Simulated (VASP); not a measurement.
# BaIrO3 (Pm-3m) in VASP: single point with r2SCAN+U

Aim: the single point of BaIrO3 with r2SCAN+U.

All numbers are computed with VASP 6.6.1; they aren't measurements. Logs are shortened: lines on timing, memory, paths and dates and some standing lists are left out, and cuts for length are marked.

### Step 1. The cell of the first run

Symmetry: Pm-3m, No. 221, cubic system. Conventional cell: a = 3.987 Å, b = 3.987 Å, c = 3.987 Å, α = 90.00°, β = 90.00°, γ = 90.00°. Ir (site symmetry m-3m) has 6 O at 1.99 Å within 2.6 Å. O (site symmetry 4/mmm) has 2 Ir at 1.99 Å within 2.6 Å. Ba (site symmetry m-3m) has 12 O at 2.82 Å and 8 Ir at 3.45 Å within 3.7 Å.

### Step 2. Single point, r2SCAN+U, collinear spin

POSCAR reads:

```
BaIrO3
1.0
    3.9873805100      0.0000000000      0.0000000000
    0.0000000000      3.9873805100      0.0000000000
    0.0000000000      0.0000000000      3.9873805100
Ir O Ba
1 3 1
Direct
    0.0000000000      0.0000000000      0.0000000000
    0.5000000000      0.0000000000      0.0000000000
    0.0000000000      0.5000000000      0.0000000000
    0.0000000000      0.0000000000      0.5000000000
    0.5000000000      0.5000000000      0.5000000000
```

INCAR.step1 reads:

```
ALGO = Normal ; EDIFF = 1E-4
ENCUT = 520 ; GGA = PE
ISMEAR = -1 ; ISPIN = 2
LASPH = T ; LCHARG = F
LDAU = T ; LDAUJ = 0 0 0
LDAUL = 2 -1 -1 ; LDAUTYPE = 2
LDAUU = 1.09 0 0 ; LMAXMIX = 4
LREAL = F ; LWAVE = T
MAGMOM = 5 0 0 0 0 ; NBANDS = 30
NELM = 150 ; PREC = Accurate
SIGMA = 0.1
```

INCAR.step2 reads:

```
ALGO = Normal ; EDIFF = 1E-7
ENCUT = 520 ; ISIF = 2
ISMEAR = -1 ; ISPIN = 2
ISTART = 1 ; LASPH = T
LCHARG = F ; LDAU = T
LDAUJ = 0 0 0 ; LDAUL = 2 -1 -1
LDAUPRINT = 1 ; LDAUTYPE = 2
LDAUU = 1.09 0 0 ; LMAXMIX = 4
LMIXTAU = T ; LORBIT = 11
LREAL = F ; LWAVE = F
MAGMOM = 5 0 0 0 0 ; METAGGA = R2SCAN
NBANDS = 30 ; NELM = 150
PREC = Accurate ; SIGMA = 0.1
```

KPOINTS reads:

```
k-points
0
Gamma
  6 6 6
```

Potentials or basis: VASP PAW PBE potentials, release 64 (Ir, O, Ba_sv).

On the command line:

```bash
cat potpaw_PBE.64/Ir/POTCAR potpaw_PBE.64/O/POTCAR potpaw_PBE.64/Ba_sv/POTCAR > POTCAR
cp INCAR.step1 INCAR
mpirun -np 1 vasp_std > vasp.out
cp INCAR.step2 INCAR
mpirun -np 1 vasp_std > vasp.out
```

OUTCAR:

```text
EDIFF = 1E-7
   ENCUT = 520
   ISIF = 2
   ISMEAR = -1
   ISPIN = 2
   ISTART = 1
   LASPH = T
   LORBIT = 11
   LREAL = F
   METAGGA = R2SCAN
   NELM = 150
   PREC = Accurate

 ion  position               nearest neighbor table
   1  0.000  0.000  0.000-   2 1.99   3 1.99   4 1.99   4 1.99   3 1.99   2 1.99   5 3.45   5 3.45
                             5 3.45   5 3.45   5 3.45   5 3.45   5 3.45   5 3.45
   2  0.500  0.000  0.000-   1 1.99   1 1.99   5 2.82   5 2.82   5 2.82   5 2.82
   3  0.000  0.500  0.000-   1 1.99   1 1.99   5 2.82   5 2.82   5 2.82   5 2.82
   4  0.000  0.000  0.500-   1 1.99   1 1.99   5 2.82   5 2.82   5 2.82   5 2.82
   5  0.500  0.500  0.500-   2 2.82   3 2.82   4 2.82   2 2.82   3 2.82   2 2.82   4 2.82   2 2.82
                             3 2.82   4 2.82   3 2.82   4 2.82   1 3.45   1 3.45   1 3.45   1 3.45

  LATTYP: Found a simple cubic cell.
 ALAT       =     3.9873805100

  Lattice vectors:

 A1 = (   3.9873805100,   0.0000000000,   0.0000000000)
 A2 = (   0.0000000000,   3.9873805100,   0.0000000000)
 A3 = (   0.0000000000,   0.0000000000,   3.9873805100)

Analysis of symmetry for initial positions (statically):
=====================================================================
 Subroutine PRICEL returns:
 Original cell was already a primitive cell.

 Routine SETGRP: Setting up the symmetry group for a
 simple cubic supercell.

 Subroutine GETGRP returns: Found 48 space group operations
 (whereof 48 operations were pure point group operations)
 out of a pool of 48 trial point group operations.

The static configuration has the point symmetry O_h .

Analysis of symmetry for dynamics (positions and initial velocities):
=====================================================================
 Subroutine PRICEL returns:
 Original cell was already a primitive cell.

 Routine SETGRP: Setting up the symmetry group for a
 simple cubic supercell.

 Subroutine GETGRP returns: Found 48 space group operations
 (whereof 48 operations were pure point group operations)
 out of a pool of 48 trial point group operations.

The dynamic configuration has the point symmetry O_h .

Analysis of structural, dynamic, and magnetic symmetry:
=====================================================================
 Subroutine PRICEL returns:
 Original cell was already a primitive cell.

 Routine SETGRP: Setting up the symmetry group for a
 simple cubic supercell.

 Subroutine GETGRP returns: Found 48 space group operations
 (whereof 48 operations were pure point group operations)
 out of a pool of 48 trial point group operations.

The overall configuration has the point symmetry O_h .

 Subroutine INISYM returns: Found 48 space group operations
 (whereof 48 operations are pure point group operations),
 and found     1 'primitive' translations

----------------------------------------------------------------------------------------

                                     Primitive cell

  volume of cell :      63.3962

  direct lattice vectors                    reciprocal lattice vectors
     3.987380510  0.000000000  0.000000000     0.250791214  0.000000000  0.000000000
     0.000000000  3.987380510  0.000000000     0.000000000  0.250791214  0.000000000
     0.000000000  0.000000000  3.987380510     0.000000000  0.000000000  0.250791214

  length of vectors
     3.987380510  3.987380510  3.987380510     0.250791214  0.250791214  0.250791214

  position of ions in fractional coordinates (direct lattice)
     0.000000000  0.000000000  0.000000000
     0.500000000  0.000000000  0.000000000
     0.000000000  0.500000000  0.000000000
     0.000000000  0.000000000  0.500000000
     0.500000000  0.500000000  0.500000000

  ion indices of the primitive-cell ions
   primitive index   ion index
                 1           1
                 2           2
                 3           3
                 4           4
                 5           5

----------------------------------------------------------------------------------------

 KPOINTS: k-points

Automatic generation of k-mesh.
 Grid dimensions read from file:
 generate k-points for:    6    6    6

 Generating k-lattice:

  Cartesian coordinates                     Fractional coordinates (reciprocal lattice)
     0.041798536  0.000000000  0.000000000     0.166666667  0.000000000  0.000000000
[... 51 lines left out ...]
   LASPH  =      T    aspherical Exc in radial PAW
   ENCUT  =  520.0 eV  38.22 Ry    6.18 a.u.   7.41  7.41  7.41*2*pi/ulx,y,z
   NELM   =    150;   NELMIN=  2; NELMDL=  0     # of ELM steps
   EDIFF  = 0.1E-06   stopping-criterion for ELM
   LREAL  =      F    real-space projection
   EDIFFG = 0.1E-05   stopping-criterion for IOM
   NSW    =      0    number of steps for IOM
   IBRION =     -1    ionic relax: 0-MD 1-quasi-New 2-CG
   NFREE  =      0    steps in history (QN), initial steepest desc. (CG)
   ISIF   =      2    stress and relaxation
   ISYM   =      2    0-nonsym 1-usesym 2-fastsym
   POTIM  = 0.5000    time-step for ionic-motion
   TEBEG  =    0.0;   TEEND  =   0.0 temperature during run
   PSTRESS=    0.0 pullay stress
   NELECT =      37.0000    total number of electrons
   NUPDOWN=      -1.0000    fix difference up-down
   EMIN   =  10.00;   EMAX   =-10.00  energy-range for DOS
   EFERMI =   0.00;   METHOD = LEGACY
   ISMEAR =    -1;   SIGMA  =   0.10  broadening in eV -4-tet -1-fermi 0-gaus
   EFERMI_NEDOS =   21; number of points for ismear=-14 and -15
   IALGO  =     38    algorithm
   IMIX   =      4    mixing-type and parameters
     AMIX     =   0.40;   BMIX     =  1.00
     AMIX_MAG =   1.60;   BMIX_MAG =  1.00
  volume/ion in A,a.u.               =      12.68        85.56
  Fermi-wavevector in a.u.,A,eV,Ry     =   1.368110  2.585353 25.466369  1.871725
  Thomas-Fermi vector in A             =   2.494103
   LORBIT       =     11    0 simple, 1 ext, 2 COOP (PROOUT), +10 PAW based schemes
 LDA+U is selected, type is set to LDAUTYPE =  2
   angular momentum for each species LDAUL =     2   -1   -1
   U (eV)           for each species LDAUU =   1.1  0.0  0.0
   J (eV)           for each species LDAUJ =   0.0  0.0  0.0
   METAGGA = R2SCAN    functional components
   LHFCALC =     F    Hartree Fock is set to
   AEXX    =    0.0000 exact exchange contribution
   IVDW    =     0    specifies the selected vdW correction
   LEPSILON=     F    determine dielectric tensor
   LRPA    =     F    only Hartree local field effects (RPA)
 spin polarized calculation
  energy-cutoff  :      520.00
  volume of cell :       63.40
 maximum number of plane-waves:      1743
 NGX is ok and might be reduce to    30
   NGX = 15   NGY = 15   NGZ = 15

atom =   1  type =  1  l = 2

 onsite density matrix

spin component  1

  0.9272 -0.0000 -0.0000  0.0000  0.0000
 -0.0000  0.9272  0.0000  0.0000 -0.0000
 -0.0000  0.0000  0.4749 -0.0000  0.0000
  0.0000  0.0000 -0.0000  0.9272 -0.0000
  0.0000 -0.0000  0.0000 -0.0000  0.4749

spin component  2

  0.7727  0.0000 -0.0000  0.0000  0.0000
  0.0000  0.7727 -0.0000 -0.0000 -0.0000
 -0.0000 -0.0000  0.4390 -0.0000  0.0000
  0.0000 -0.0000 -0.0000  0.7727 -0.0000
  0.0000 -0.0000  0.0000 -0.0000  0.4390

 occupancies and eigenvectors

  o =  0.4390  v =  0.0000  0.0000  0.0000  0.0000  0.0000  0.0000 -0.0000  0.9977 -0.0000 -0.0673      0.0000  0.0000  0.0000  0.0000  0.0000  0.0000  0.0000  0.0000  0.0000  0.0000
  o =  0.4390  v =  0.0000  0.0000  0.0000  0.0000  0.0000  0.0000  0.0000  0.0673 -0.0000  0.9977      0.0000  0.0000  0.0000  0.0000  0.0000  0.0000  0.0000  0.0000  0.0000  0.0000
  o =  0.4749  v =  0.0000 -0.0000 -0.0506  0.0000  0.9987  0.0000  0.0000  0.0000  0.0000  0.0000      0.0000  0.0000  0.0000  0.0000  0.0000  0.0000  0.0000  0.0000  0.0000  0.0000
  o =  0.4749  v =  0.0000  0.0000  0.9987 -0.0000  0.0506  0.0000  0.0000  0.0000  0.0000  0.0000      0.0000  0.0000  0.0000  0.0000  0.0000  0.0000  0.0000  0.0000  0.0000  0.0000
  o =  0.7727  v =  0.0000  0.0000  0.0000  0.0000  0.0000  1.0000  0.0000  0.0000  0.0000  0.0000      0.0000  0.0000  0.0000  0.0000  0.0000  0.0000  0.0000  0.0000  0.0000  0.0000
  o =  0.7727  v =  0.0000  0.0000  0.0000  0.0000  0.0000  0.0000  0.1146 -0.0000 -0.9934 -0.0000      0.0000  0.0000  0.0000  0.0000  0.0000  0.0000  0.0000  0.0000  0.0000  0.0000
  o =  0.7727  v =  0.0000  0.0000  0.0000  0.0000  0.0000  0.0000 -0.9934 -0.0000 -0.1146  0.0000      0.0000  0.0000  0.0000  0.0000  0.0000  0.0000  0.0000  0.0000  0.0000  0.0000
  o =  0.9272  v =  0.0000 -0.0053  0.0000  1.0000  0.0000  0.0000  0.0000  0.0000  0.0000  0.0000      0.0000  0.0000  0.0000  0.0000  0.0000  0.0000  0.0000  0.0000  0.0000  0.0000
  o =  0.9272  v =  1.0000  0.0000  0.0000  0.0000  0.0000  0.0000  0.0000  0.0000  0.0000  0.0000      0.0000  0.0000  0.0000  0.0000  0.0000  0.0000  0.0000  0.0000  0.0000  0.0000
  o =  0.9272  v =  0.0000  1.0000 -0.0000  0.0053  0.0000  0.0000  0.0000  0.0000  0.0000  0.0000      0.0000  0.0000  0.0000  0.0000  0.0000  0.0000  0.0000  0.0000  0.0000  0.0000

 number of electron      36.9999983 magnetization       0.8511315

 Free energy of the ion-electron system (eV)
  ---------------------------------------------------
  ext. energy  EPLUGINS =         0.00000000
  ---------------------------------------------------
  free energy    TOTEN  =      -104.04777734 eV

  energy without entropy =     -103.96082044  energy(sigma->0) =     -104.00429889

 E-fermi :   5.2927     XC(G=0): -12.3919

 val. band max:        5.2905334445   @ k =   0.5000   0.1667   0.1667
 cond. band min:       5.2957396713   @ k =   0.5000   0.1667   0.0000
 fundamental gap:      0.0052062268
 Fermi energy:         5.2927261095

 spin component 1

 k-point     1 :       0.0000    0.0000    0.0000
  band No.  band energies     occupation
      1     -21.9351      1.00000
      2     -15.2916      1.00000
      3     -14.6198      1.00000
      4     -14.6197      1.00000
      5      -6.6943      1.00000
      6      -6.6943      1.00000
[... 649 lines left out ...]
     29      19.7238      0.00000
     30      19.7238      0.00000
 Fermi energy:         5.2927261095

 spin component 2

 k-point     1 :       0.0000    0.0000    0.0000
  band No.  band energies     occupation
      1     -21.9244      1.00000
      2     -15.1288      1.00000
      3     -14.4253      1.00000
      4     -14.4253      1.00000
      5      -6.6799      1.00000
      6      -6.6799      1.00000
[... 649 lines left out ...]
     29      19.8307      0.00000
     30      19.8307      0.00000

------------------------ aborting loop because EDIFF is reached ----------------------------------------

  FORCE on cell =-STRESS in cart. coord.  units (eV):
  Direction    XX          YY          ZZ          XY          YZ          ZX
  --------------------------------------------------------------------------------------
  -------------------------------------------------------------------------------------
  Total        3.9815167      3.9815167      3.9815167     -0.0000000     -0.0000000     -0.0000000
  in kB      100.6227260    100.6227260    100.6227260     -0.0000000     -0.0000000     -0.0000000
  external PRESSURE =     100.6227260 kB  Pullay stress =       0.0000000 kB

 VOLUME and BASIS-vectors are now :
 -----------------------------------------------------------------------------
  energy-cutoff  :      520.00
  volume of cell :       63.40
      direct lattice vectors                 reciprocal lattice vectors
     3.987380510  0.000000000  0.000000000     0.250791214  0.000000000  0.000000000
     0.000000000  3.987380510  0.000000000     0.000000000  0.250791214  0.000000000
     0.000000000  0.000000000  3.987380510     0.000000000  0.000000000  0.250791214

 POSITION                                       TOTAL-FORCE (eV/Angst)
 -----------------------------------------------------------------------------------
      0.00000      0.00000      0.00000         0.000000      0.000000      0.000000
      1.99369      0.00000      0.00000         0.000000      0.000000      0.000000
      0.00000      1.99369      0.00000         0.000000      0.000000      0.000000
      0.00000      0.00000      1.99369         0.000000      0.000000      0.000000
      1.99369      1.99369      1.99369         0.000000      0.000000      0.000000
 -----------------------------------------------------------------------------------
    total drift:                                0.000000     -0.000000      0.000000

  FREE ENERGIE OF THE ION-ELECTRON SYSTEM (eV)
  ---------------------------------------------------
  free  energy   TOTEN  =      -104.0477773430 eV

  energy  without entropy=     -103.9608204351  energy(sigma->0) =     -104.00429889

 total charge

# of ion       s       p       d       tot
------------------------------------------
    1        0.574   0.811   6.868   8.253
    2        1.555   3.506   0.000   5.061
    3        1.555   3.506   0.000   5.061
    4        1.555   3.506   0.000   5.061
    5        2.017   5.663   0.312   7.992
--------------------------------------------------
tot          7.254  16.993   7.180  31.427

 magnetization (x)

# of ion       s       p       d       tot
------------------------------------------
    1        0.002  -0.004   0.535   0.533
    2        0.003   0.087   0.000   0.091
    3        0.003   0.087   0.000   0.091
    4        0.003   0.087   0.000   0.091
    5        0.001   0.005   0.001   0.006
--------------------------------------------------
tot          0.013   0.262   0.536   0.811
```

Wall time 8 min (1 thread of Intel Xeon 8259CL, shared host); peak memory 0.24 GiB.

Results:

```
Free energy                                           : -104.0478 eV
Pressure                                              : 10.1 GPa
Net moment                                            : 0.85 μB per cell
Site moments                                          : Ir +0.53; O +0.09; Ba +0.01 μB
Valence electrons inside the program's atomic spheres : Ir 8.25; O 5.06; Ba 7.99
```

Levels at points of the mesh, in eV from the Fermi level:
Spin up:
```
           k point  band 15  band 16  band 17  band 18  band 19  band 20  band 21  band 22  band 23  band 24
(0.00, 0.00, 0.00)    -3.36    -3.36    -2.50    -2.50    -2.50    -0.13    -0.13     3.81     3.81     5.35
(0.50, 0.00, 0.00)    -3.93    -3.18    -3.18    -0.52    -0.52    -0.12     2.72     5.81     6.47     7.11
(0.50, 0.50, 0.00)    -3.10    -2.31    -0.67    -0.67    -0.23     1.11     6.34     6.68     7.02     8.86
(0.50, 0.50, 0.50)    -2.23    -2.23     0.32     0.32     0.32     5.46     5.46     5.46     6.34     6.34
```
Spin down:
```
           k point  band 15  band 16  band 17  band 18  band 19  band 20  band 21  band 22
(0.00, 0.00, 0.00)    -3.08    -3.08    -2.29    -2.29    -2.29     0.25     0.25     3.84
(0.50, 0.00, 0.00)    -3.23    -3.00    -3.00     0.04     0.04     0.26     3.05     5.91
(0.50, 0.50, 0.00)    -2.84    -2.01    -0.08    -0.08     0.40     1.47     6.62     6.72
(0.50, 0.50, 0.50)    -1.92    -1.92     0.93     0.93     0.93     5.49     5.49     5.49
```

Eigenvalues of the final occupation matrices:
```csv
site,spin,trace,eigenvalues
site 1 d,1,3.73,0.47 0.47 0.93 0.93 0.93
site 1 d,2,3.20,0.44 0.44 0.77 0.77 0.77
```

Caveat: the cell stands under pressure; the PAW data sets were made with another functional, which shifts forces and pressure a little; spin-orbit coupling is left out, which moves the levels of the heavy elements.
